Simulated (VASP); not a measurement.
All values below come from PBE GGA, VASP's PBE PAW potentials (set 64) (plane waves; VASP).

Input for VASP

### POSCAR
```
Ga31SnAs31
1.0
 11.5222104216   0.0000000000   0.0000000000
  0.0000000000  11.5222104216   0.0000000000
  0.0000000000   0.0000000000  11.5222104216
Ga As Sn
31 31 1
direct
  0.5000000000   0.0000000000   0.0000000000
  0.7500000000   0.2500000000   0.0000000000
  0.7500000000   0.0000000000   0.2500000000
  0.0000000000   0.0000000000   0.0000000000
  0.2500000000   0.2500000000   0.0000000000
  0.5000000000   0.5000000000   0.0000000000
  0.7500000000   0.7500000000   0.0000000000
  0.2500000000   0.0000000000   0.2500000000
  0.5036840000   0.2490060000   0.2481850000
  0.7510330000   0.4997150000   0.2478350000
  0.5000000000   0.0000000000   0.5000000000
  0.7503570000   0.2540540000   0.5007420000
  0.7500000000   0.0000000000   0.7500000000
  0.0000000000   0.5000000000   0.0000000000
  0.2500000000   0.7500000000   0.0000000000
  0.0000000000   0.2500000000   0.2500000000
  0.2500000000   0.5000000000   0.2500000000
  0.5000000000   0.7500000000   0.2500000000
  0.0000000000   0.0000000000   0.5000000000
  0.2500000000   0.2500000000   0.5000000000
  0.7500000000   0.7500000000   0.5000000000
  0.2500000000   0.0000000000   0.7500000000
  0.5000000000   0.2500000000   0.7500000000
  0.7500000000   0.5000000000   0.7500000000
  0.0000000000   0.7500000000   0.2500000000
  0.0000000000   0.5000000000   0.5000000000
  0.2500000000   0.7500000000   0.5000000000
  0.0000000000   0.2500000000   0.7500000000
  0.2500000000   0.5000000000   0.7500000000
  0.5000000000   0.7500000000   0.7500000000
  0.0000000000   0.7500000000   0.7500000000
  0.6250000000   0.1250000000   0.1250000000
  0.8750000000   0.3750000000   0.1250000000
  0.8750000000   0.1250000000   0.3750000000
  0.1250000000   0.1250000000   0.1250000000
  0.3750000000   0.3750000000   0.1250000000
  0.6250000000   0.6250000000   0.1250000000
  0.8750000000   0.8750000000   0.1250000000
  0.3750000000   0.1250000000   0.3750000000
  0.8750000000   0.6250000000   0.3750000000
  0.6250000000   0.1250000000   0.6250000000
  0.8750000000   0.3750000000   0.6250000000
  0.8750000000   0.1250000000   0.8750000000
  0.1250000000   0.6250000000   0.1250000000
  0.3750000000   0.8750000000   0.1250000000
  0.1250000000   0.3750000000   0.3750000000
  0.3750000000   0.6250000000   0.3750000000
  0.6250000000   0.8750000000   0.3750000000
  0.1250000000   0.1250000000   0.6250000000
  0.3750000000   0.3750000000   0.6250000000
  0.6250000000   0.6250000000   0.6250000000
  0.8750000000   0.8750000000   0.6250000000
  0.3750000000   0.1250000000   0.8750000000
  0.6250000000   0.3750000000   0.8750000000
  0.8750000000   0.6250000000   0.8750000000
  0.1250000000   0.8750000000   0.3750000000
  0.1250000000   0.6250000000   0.6250000000
  0.3750000000   0.8750000000   0.6250000000
  0.1250000000   0.3750000000   0.8750000000
  0.3750000000   0.6250000000   0.8750000000
  0.6250000000   0.8750000000   0.8750000000
  0.1250000000   0.8750000000   0.8750000000
  0.5029040000   0.4971280000   0.5035800000
```

**INCAR**
```
! general
SYSTEM =Ga31SnAs31
PREC   =Normal
ENCUT  =400
LREAL  =Auto
LASPH  =T
ISYM   =0

! electronic loop
EDIFF  =1E-5
NELM   =100
NELMIN =4
ALGO   =Fast
LMAXMIX=4

! smearing
ISMEAR =0
SIGMA  =0.05

! functional
GGA    =PE

! spin
ISPIN  =2
MAGMOM =63*0.0317
NUPDOWN=2

! ions
IBRION =2
NSW    =70
ISIF   =2
EDIFFG =-0.03

! output
LWAVE  =T
LCHARG =F
LORBIT =10
```

### KPOINTS
```
Regular mesh
0
G
 1 1 1
0 0 0
```

POTCAR, in this order: Ga As Sn (PBE.64 set). Program: vasp_gam.

Output of the run:

File OSZICAR:
```
...
RMM:   3    -0.253279702412E+03   -0.10833E-02   -0.11482E-02   689   0.184E-01    0.850E-02
RMM:   4    -0.253279693839E+03    0.85739E-05   -0.12969E-03   658   0.669E-02    0.491E-02
RMM:   5    -0.253279718062E+03   -0.24224E-04   -0.43712E-04   646   0.368E-02    0.189E-02
RMM:   6    -0.253279719237E+03   -0.11749E-05   -0.75456E-05   545   0.160E-02
   5 F= -.25327972E+03 E0= -.25327971E+03  d E =-.542524E-01  mag=     2.0000
       N       E                     dE             d eps       ncg     rms          rms(c)
DAV:   1    -0.253287535497E+03   -0.78174E-02   -0.12030E+00   672   0.193E+00    0.376E-01
RMM:   2    -0.253294657269E+03   -0.71218E-02   -0.89745E-02   640   0.504E-01    0.134E-01
RMM:   3    -0.253295945497E+03   -0.12882E-02   -0.13453E-02   681   0.201E-01    0.903E-02
RMM:   4    -0.253295941981E+03    0.35154E-05   -0.15817E-03   654   0.742E-02    0.513E-02
RMM:   5    -0.253295974518E+03   -0.32537E-04   -0.50970E-04   647   0.401E-02    0.199E-02
RMM:   6    -0.253295978168E+03   -0.36493E-05   -0.10295E-04   590   0.177E-02    0.147E-02
RMM:   7    -0.253295978782E+03   -0.61423E-06   -0.73445E-05   557   0.118E-02
   6 F= -.25329598E+03 E0= -.25329597E+03  d E =-.705119E-01  mag=     2.0000
       N       E                     dE             d eps       ncg     rms          rms(c)
DAV:   1    -0.253296192437E+03   -0.21427E-03   -0.18777E-02   736   0.241E-01    0.482E-02
RMM:   2    -0.253296299151E+03   -0.10671E-03   -0.14228E-03   640   0.632E-02    0.164E-02
RMM:   3    -0.253296320062E+03   -0.20910E-04   -0.21421E-04   665   0.251E-02    0.107E-02
RMM:   4    -0.253296320068E+03   -0.59408E-08   -0.23731E-05   418   0.910E-03
   7 F= -.25329632E+03 E0= -.25329631E+03  d E =-.708532E-01  mag=     2.0000
       N       E                     dE             d eps       ncg     rms          rms(c)
DAV:   1    -0.253312959333E+03   -0.16639E-01   -0.49379E-01   656   0.126E+00    0.224E-01
RMM:   2    -0.253315395844E+03   -0.24365E-02   -0.30243E-02   640   0.305E-01    0.706E-02
RMM:   3    -0.253315892042E+03   -0.49620E-03   -0.50599E-03   670   0.125E-01    0.510E-02
RMM:   4    -0.253315914443E+03   -0.22401E-04   -0.65314E-04   655   0.478E-02    0.297E-02
RMM:   5    -0.253315923758E+03   -0.93148E-05   -0.17005E-04   644   0.245E-02    0.108E-02
RMM:   6    -0.253315927433E+03   -0.36756E-05   -0.38859E-05   462   0.112E-02
   8 F= -.25331593E+03 E0= -.25331592E+03  d E =-.196074E-01  mag=     2.0000
       N       E                     dE             d eps       ncg     rms          rms(c)
DAV:   1    -0.253318101942E+03   -0.21782E-02   -0.14746E+00   656   0.218E+00    0.386E-01
RMM:   2    -0.253325391322E+03   -0.72894E-02   -0.90665E-02   640   0.529E-01    0.123E-01
RMM:   3    -0.253326884085E+03   -0.14928E-02   -0.15264E-02   672   0.217E-01    0.897E-02
RMM:   4    -0.253326949373E+03   -0.65288E-04   -0.19406E-03   652   0.828E-02    0.520E-02
RMM:   5    -0.253326980135E+03   -0.30762E-04   -0.52333E-04   646   0.427E-02    0.191E-02
RMM:   6    -0.253326992120E+03   -0.11985E-04   -0.12778E-04   623   0.195E-02    0.118E-02
RMM:   7    -0.253326992211E+03   -0.90497E-07   -0.37200E-05   489   0.961E-03
   9 F= -.25332699E+03 E0= -.25332698E+03  d E =-.306721E-01  mag=     2.0000
       N       E                     dE             d eps       ncg     rms          rms(c)
DAV:   1    -0.253338753129E+03   -0.11761E-01   -0.41600E-01   688   0.114E+00    0.179E-01
RMM:   2    -0.253340427085E+03   -0.16740E-02   -0.20911E-02   640   0.253E-01    0.641E-02
RMM:   3    -0.253340816285E+03   -0.38920E-03   -0.37263E-03   679   0.105E-01    0.474E-02
RMM:   4    -0.253340845654E+03   -0.29369E-04   -0.48281E-04   658   0.397E-02    0.288E-02
RMM:   5    -0.253340855636E+03   -0.99819E-05   -0.13142E-04   643   0.211E-02    0.929E-03
RMM:   6    -0.253340858298E+03   -0.26619E-05   -0.27568E-05   425   0.961E-03
  10 F= -.25334086E+03 E0= -.25334084E+03  d E =-.138661E-01  mag=     2.0000
       N       E                     dE             d eps       ncg     rms          rms(c)
DAV:   1    -0.253341364915E+03   -0.50928E-03   -0.17064E+00   656   0.231E+00    0.363E-01
RMM:   2    -0.253348168446E+03   -0.68035E-02   -0.85746E-02   640   0.512E-01    0.130E-01
RMM:   3    -0.253349765605E+03   -0.15972E-02   -0.15366E-02   678   0.212E-01    0.968E-02
RMM:   4    -0.253349890512E+03   -0.12491E-03   -0.20154E-03   662   0.805E-02    0.588E-02
RMM:   5    -0.253349930866E+03   -0.40353E-04   -0.52642E-04   647   0.423E-02    0.194E-02
RMM:   6    -0.253349942861E+03   -0.11995E-04   -0.12062E-04   617   0.193E-02    0.110E-02
RMM:   7    -0.253349941960E+03    0.90089E-06   -0.31297E-05   446   0.912E-03
  11 F= -.25334994E+03 E0= -.25334992E+03  d E =-.229497E-01  mag=     2.0000
       N       E                     dE             d eps       ncg     rms          rms(c)
DAV:   1    -0.253359239508E+03   -0.92966E-02   -0.39950E-01   696   0.116E+00    0.197E-01
RMM:   2    -0.253360879953E+03   -0.16404E-02   -0.20614E-02   641   0.261E-01    0.721E-02
RMM:   3    -0.253361263376E+03   -0.38342E-03   -0.36062E-03   683   0.107E-01    0.484E-02
RMM:   4    -0.253361286182E+03   -0.22806E-04   -0.41838E-04   653   0.395E-02    0.275E-02
RMM:   5    -0.253361298820E+03   -0.12639E-04   -0.12460E-04   643   0.210E-02    0.903E-03
RMM:   6    -0.253361300234E+03   -0.14142E-05   -0.24275E-05   427   0.919E-03
  12 F= -.25336130E+03 E0= -.25336128E+03  d E =-.113583E-01  mag=     2.0000
       N       E                     dE             d eps       ncg     rms          rms(c)
DAV:   1    -0.253363217809E+03   -0.19190E-02   -0.30139E-01   680   0.100E+00    0.172E-01
RMM:   2    -0.253364481383E+03   -0.12636E-02   -0.15867E-02   641   0.228E-01    0.633E-02
RMM:   3    -0.253364777583E+03   -0.29620E-03   -0.27917E-03   686   0.937E-02    0.429E-02
RMM:   4    -0.253364794703E+03   -0.17120E-04   -0.32494E-04   656   0.346E-02    0.241E-02
RMM:   5    -0.253364804741E+03   -0.10039E-04   -0.96269E-05   636   0.183E-02    0.814E-03
RMM:   6    -0.253364805616E+03   -0.87449E-06   -0.17844E-05   407   0.795E-03
  13 F= -.25336481E+03 E0= -.25336477E+03  d E =-.148637E-01  mag=     2.0000
       N       E                     dE             d eps       ncg     rms          rms(c)
DAV:   1    -0.253367798808E+03   -0.29941E-02   -0.19563E-01   672   0.818E-01    0.152E-01
RMM:   2    -0.253368865162E+03   -0.10664E-02   -0.12951E-02   640   0.205E-01    0.493E-02
RMM:   3    -0.253369077514E+03   -0.21235E-03   -0.21622E-03   680   0.831E-02    0.332E-02
RMM:   4    -0.253369076204E+03    0.13097E-05   -0.25235E-04   643   0.314E-02    0.155E-02
RMM:   5    -0.253369081808E+03   -0.56042E-05   -0.75289E-05   567   0.161E-02
  14 F= -.25336908E+03 E0= -.25336904E+03  d E =-.427619E-02  mag=     2.0000
       N       E                     dE             d eps       ncg     rms          rms(c)
DAV:   1    -0.253369269398E+03   -0.19319E-03   -0.32146E-02   704   0.332E-01    0.619E-02
RMM:   2    -0.253369453064E+03   -0.18367E-03   -0.22122E-03   640   0.845E-02    0.209E-02
RMM:   3    -0.253369494094E+03   -0.41030E-04   -0.39329E-04   689   0.349E-02    0.147E-02
RMM:   4    -0.253369494398E+03   -0.30410E-06   -0.43487E-05   469   0.131E-02
  15 F= -.25336949E+03 E0= -.25336945E+03  d E =-.468878E-02  mag=     2.0000
       N       E                     dE             d eps       ncg     rms          rms(c)
DAV:   1    -0.253371090585E+03   -0.15965E-02   -0.88979E-02   672   0.553E-01    0.996E-02
RMM:   2    -0.253371490447E+03   -0.39986E-03   -0.52055E-03   640   0.131E-01    0.355E-02
RMM:   3    -0.253371581465E+03   -0.91018E-04   -0.94383E-04   684   0.541E-02    0.233E-02
RMM:   4    -0.253371583341E+03   -0.18751E-05   -0.10189E-04   623   0.199E-02    0.120E-02
RMM:   5    -0.253371586402E+03   -0.30618E-05   -0.33956E-05   450   0.109E-02
  16 F= -.25337159E+03 E0= -.25337154E+03  d E =-.209200E-02  mag=     2.0000
```

OUTCAR:
```
------------------------ aborting loop because EDIFF is reached ----------------------------------------
  FORCE on cell =-STRESS in cart. coord.  units (eV):
  Direction    XX          YY          ZZ          XY          YZ          ZX
  --------------------------------------------------------------------------------------
  Total       11.5010070     11.4719242     11.4982477      2.1967766     -2.1843338      2.1652640
  in kB       12.0458942     12.0154336     12.0430041      2.3008540     -2.2878218      2.2678484
  external PRESSURE =      12.0347773 kB  Pullay stress =       0.0000000 kB
  volume of cell :     1529.70
      direct lattice vectors                 reciprocal lattice vectors
    11.522210422  0.000000000  0.000000000     0.086788903  0.000000000  0.000000000
     0.000000000 11.522210422  0.000000000     0.000000000  0.086788903  0.000000000
     0.000000000  0.000000000 11.522210422     0.000000000  0.000000000  0.086788903
  FREE ENERGIE OF THE ION-ELECTRON SYSTEM (eV)
  ---------------------------------------------------
  free  energy   TOTEN  =      -253.3715864024 eV

  energy  without entropy=     -253.3714939395  energy(sigma->0) =     -253.37154017

 total charge

# of ion       s       p       d       tot
------------------------------------------
    1        1.079   1.124   0.123   2.326
    2        1.080   1.139   0.127   2.346
    3        1.079   1.140   0.127   2.346
    4        1.079   1.131   0.125   2.335
    5        1.081   1.118   0.122   2.322
    6        1.080   1.135   0.125   2.340
    7        1.081   1.118   0.122   2.322
    8        1.081   1.119   0.122   2.322
    9        1.127   0.987   0.094   2.208
   10        1.127   0.990   0.095   2.212
   11        1.080   1.135   0.125   2.340
   12        1.128   0.985   0.094   2.207
   13        1.081   1.119   0.122   2.323
   14        1.079   1.124   0.124   2.326
   15        1.078   1.131   0.126   2.335
   16        1.080   1.139   0.127   2.346
   17        1.079   1.143   0.127   2.349
   18        1.079   1.143   0.127   2.350
   19        1.079   1.125   0.124   2.327
   20        1.079   1.143   0.127   2.349
   21        1.079   1.142   0.127   2.349
   22        1.078   1.132   0.126   2.335
   23        1.079   1.144   0.127   2.350
   24        1.079   1.143   0.127   2.349
   25        1.081   1.119   0.122   2.322
   26        1.080   1.135   0.125   2.339
   27        1.075   1.128   0.124   2.328
   28        1.081   1.119   0.122   2.323
   29        1.075   1.128   0.124   2.327
   30        1.075   1.128   0.124   2.327
   31        1.078   1.132   0.126   2.335
   32        1.213   1.574   0.025   2.812
   33        1.213   1.574   0.025   2.812
   34        1.213   1.574   0.025   2.812
   35        1.210   1.588   0.024   2.822
   36        1.216   1.568   0.024   2.809
   37        1.216   1.569   0.024   2.809
   38        1.210   1.588   0.024   2.822
   39        1.216   1.568   0.024   2.809
   40        1.216   1.569   0.024   2.809
   41        1.216   1.569   0.024   2.809
   42        1.216   1.568   0.024   2.809
   43        1.210   1.588   0.024   2.822
   44        1.209   1.589   0.025   2.823
   45        1.210   1.588   0.025   2.823
   46        1.214   1.590   0.024   2.828
   47        1.218   1.564   0.024   2.806
   48        1.214   1.590   0.024   2.828
   49        1.209   1.589   0.025   2.823
   50        1.219   1.564   0.024   2.807
   51        1.218   1.564   0.024   2.807
   52        1.209   1.589   0.025   2.823
   53        1.209   1.589   0.025   2.823
   54        1.214   1.590   0.024   2.828
   55        1.209   1.588   0.025   2.822
   56        1.220   1.558   0.024   2.801
   57        1.210   1.587   0.024   2.821
   58        1.210   1.586   0.024   2.821
   59        1.220   1.558   0.024   2.801
   60        1.210   1.586   0.024   2.821
   61        1.220   1.558   0.024   2.801
   62        1.214   1.587   0.024   2.825
   63        1.504   1.349   0.104   2.957
--------------------------------------------------
tot         72.723  84.896   4.642 162.261

 magnetization (x)

# of ion       s       p       d       tot
------------------------------------------
    1        0.006   0.001   0.002   0.009
    2        0.025   0.001   0.001   0.028
    3        0.025   0.001   0.001   0.027
    4        0.021   0.003  -0.000   0.024
    5        0.012   0.003   0.000   0.016
    6        0.027   0.003  -0.000   0.029
    7        0.012   0.003   0.000   0.016
    8        0.012   0.003   0.000   0.016
    9        0.021   0.030   0.000   0.051
   10        0.019   0.029   0.000   0.049
   11        0.027   0.003  -0.000   0.029
   12        0.021   0.031   0.000   0.052
   13        0.012   0.003   0.000   0.016
   14        0.006   0.001   0.002   0.009
   15        0.019   0.001   0.001   0.021
   16        0.025   0.001   0.001   0.028
   17        0.024   0.002   0.001   0.027
   18        0.025   0.002   0.001   0.028
...
```
(Selected blocks of OUTCAR.)

CONTCAR:
```
Ga31SnAs31
   1.00000000000000
    11.5222104216000005    0.0000000000000000    0.0000000000000000
     0.0000000000000000   11.5222104216000005    0.0000000000000000
     0.0000000000000000    0.0000000000000000   11.5222104216000005
  Ga              As              Sn
    31    31     1
Direct
     0.4975768144188208    0.0012213539606450    0.0013743475031185
     0.7492295233356380    0.2509083359655767    0.9975616682433303
     0.7493429783055339    0.9978570030923073    0.2511338369373407
     0.0002977004649124    0.9998067657381511    0.9998891437544029
     0.2495363479119348    0.2488171948079678    0.0008530131559881
     0.5006080717961482    0.4993508634564680    0.9986599441372062
     0.7512074656827914    0.7508234979566744    0.0006451319279371
     0.2495102921819271    0.0006804849223291    0.2488986662942962
     0.4944234277997117    0.2437234173413702    0.2437146318847387
     0.7570112330647021    0.5066301377818399    0.2429369264653061
     0.5007092667036953    0.9988516454892823    0.4993778583393379
     0.7558525152171238    0.2441385952427977    0.5057575459806449
     0.7511927102067405    0.0008200222901933    0.7503794259926216
     0.9990027116216441    0.5024691117698966    0.0012686194994063
     0.2493199806732840    0.7507221028693548    0.9997983174405909
     0.0023207055656660    0.2508765204137576    0.2512237650894485
     0.2480900151099530    0.5018011174190088    0.2503858430030698
     0.4981707231127211    0.7521356315210979    0.2503459593577569
     0.9989202414367058    0.0011217737648766    0.5027122231690421
     0.2480536460630003    0.2503237827886223    0.5019606432425977
     0.7497064319052386    0.7521067527780796    0.5018627996983080
     0.2493577888532126    0.9997193059112545    0.7507289995779561
     0.4979666378045748    0.2501838106160151    0.7522753257159511
     0.7499714103469012    0.5020527139932515    0.7521750212436934
     0.9996401511297753    0.7506354958737899    0.2488204712701617
     0.0012443131583598    0.4993205868126021    0.4995089391488495
     0.2489333378017445    0.7510724901994548    0.5029311724904614
     0.9994755565830640    0.2487442361645291    0.7505070102511335
     0.2487913766947443    0.5027591646516127    0.7511922813015135
     0.4972963481337480    0.7512596949943777    0.7512021818842007
     0.0002315795222340    0.7507643164507346    0.7507052552963853
     0.6282760936276152    0.1251031904292994    0.1251158899637381
     0.8750975934865731    0.3719447725845680    0.1250421055720799
     0.8749990977863176    0.1251143082287886    0.3724535700788614
     0.1246617304777907    0.1249909808602533    0.1250978523661867
     0.3750987443694593    0.3768008883775765    0.1257224119091505
     0.6231550291731653    0.6251694191529009    0.1255056001034785
     0.8751461176817960    0.8753867607906322    0.1250803419948401
     0.3750440835735112    0.1256894516380314    0.3767638114220417
     0.8745363801696130    0.6251152227749418    0.3767328742484081
     0.6231178885091634    0.1257283735361020    0.6251255622423224
     0.8744168100682481    0.3767356954969637    0.6251346469570700
     0.8751263814869537    0.1249460133253716    0.8752518033322947
     0.1246462186613322    0.6256106691014555    0.1249472955492496
     0.3743351519901711    0.8754936140151116    0.1249523671025946
     0.1258921649378325    0.3753181049801214    0.3753316688197237
     0.3725218666309090    0.6276197362225145    0.3722426681194341
     0.6247817790548575    0.8742676346829628    0.3752377856888263
     0.1246027855092522    0.1248567862620591    0.6257074177048142
     0.3725162137903607    0.3721792726913258    0.6277985569395950
     0.6279880497345874    0.6276059834267620    0.6277748836178366
     0.8751036885884573    0.8755198437693450    0.6256881421587969
     0.3743050586235482    0.1247759877208853    0.8756776265568199
     0.6247862159786920    0.3752999110426880    0.8741220715677500
     0.8752422518460287    0.6257788339439921    0.8756752194849237
     0.1244490591958703    0.8757399251954665    0.3759598177971619
     0.1243875864939092    0.6252581483347199    0.6252563348916937
     0.3748985776856693    0.8756760522248159    0.6252152211527601
     0.1243815775215968    0.3757142196415869    0.8757161870289888
     0.3747869949889496    0.6252435319934788    0.8755945004480821
     0.6242309107542026    0.8758739435219041    0.8756675811816608
     0.1250037769792897    0.8750169308927610    0.8750388422540815
     0.5224508180180282    0.4776308661027002    0.4779243724479437
```

**OUTCAR**
```
 val. band max:        2.8868406256   @ k =   0.0000   0.0000   0.0000

 cond. band min:       2.6362154696   @ k =   0.0000   0.0000   0.0000


 Fermi energy:         3.0066753959

 spin component 1

 k-point     1 :       0.0000    0.0000    0.0000
  band No.  band energies     occupation
      1     -10.0064      1.00000
      2      -9.2425      1.00000
      3      -9.2411      1.00000
      4      -9.2305      1.00000
      5      -9.2175      1.00000
      6      -9.2167      1.00000
      7      -9.1066      1.00000
      8      -8.6497      1.00000
      9      -8.6474      1.00000
     10      -8.6452      1.00000
     11      -8.6307      1.00000
     12      -8.6294      1.00000
     13      -8.6267      1.00000
     14      -8.6264      1.00000
     15      -8.6202      1.00000
     16      -8.6027      1.00000
     17      -8.5942      1.00000
     18      -8.5931      1.00000
     19      -8.5380      1.00000
     20      -8.5297      1.00000
     21      -8.5286      1.00000
     22      -8.5220      1.00000
     23      -8.1514      1.00000
     24      -7.8964      1.00000
     25      -7.8953      1.00000
     26      -7.8513      1.00000
     27      -7.8410      1.00000
     28      -7.8404      1.00000
     29      -7.8364      1.00000
     30      -7.8246      1.00000
     31      -7.8238      1.00000
     32      -4.5437      1.00000
     33      -4.2520      1.00000
     34      -4.2505      1.00000
     35      -4.2419      1.00000
     36      -4.1308      1.00000
     37      -4.1015      1.00000
     38      -4.1008      1.00000
     39      -4.0900      1.00000
     40      -4.0829      1.00000
     41      -4.0819      1.00000
     42      -4.0263      1.00000
     43      -3.9434      1.00000
     44      -3.9426      1.00000
     45      -3.7254      1.00000
     46      -3.2060      1.00000
     47      -3.2040      1.00000
     48      -3.2035      1.00000
     49      -3.2015      1.00000
...
```

The supercell is sampled at Γ alone, which is coarse: total energies, pressure and levels can be off, energies of defects by several tenths of an eV. Unless said otherwise, spin-orbit coupling is left out, though it shifts the bands of the heavy elements here.

The cell is a supercell with a defect, built from GaAs (zinc blende): Sn_Ga-vac_As, neutral, that is Sn on a Ga site beside an As vacancy. NUPDOWN holds it in a triplet (2 μB). The lowest empty level (2.64 eV, spin down) lies below the highest filled one (2.89 eV, spin up), so this is probably not the ground state, and the two levels give no band gap.
